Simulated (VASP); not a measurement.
Input of a VASP 6.6.1 run:

The input INCAR:

```
  PREC = Accurate
  ENCUT = 520
  EDIFF = 1E-6
  ISMEAR = 0
  SIGMA = 0.1
  LREAL = False
  LASPH = True
  NELM = 80
  ALGO = Fast
  ISIF = 2
  LWAVE = False
  LCHARG = False
  GGA = PE
  NBANDS = 17
```

Contents of KPOINTS:

```
regular mesh
0
Gamma
  6 6 4
```

File POSCAR:

```
GaF
1.0
    2.8876551000      0.0000000000      0.0000000000
    0.0000000000      2.8876551000      0.0000000000
    0.0000000000      0.0000000000      3.9161309000
Ga F
1 1
Direct
    0.0000000000      0.0000000000      0.0000000000
    0.5000000000      0.5000000000      0.5000000000
```

Potentials or basis: VASP PAW PBE potentials, release 64 (Ga_d, F).

Command:

```console
$ cat potpaw_PBE.64/Ga_d/POTCAR potpaw_PBE.64/F/POTCAR > POTCAR
$ mpirun -np 1 vasp_std > vasp.out
```

(1) What does it give for the pressure?

(2) What does it give for the band gap on the k mesh?

## Answers

(1) -4.4 GPa.

(2) none (metal or under the smearing width).

Caveat: the k mesh is coarse (spacing up to 0.40 Å⁻¹), so the values aren't converged.

The PBE single point behind this (2 atoms in its input) needed 16 s of wall time on one MPI rank of Intel Xeon Platinum 8259CL (Skylake/Cascade Lake). The host was shared with other jobs.
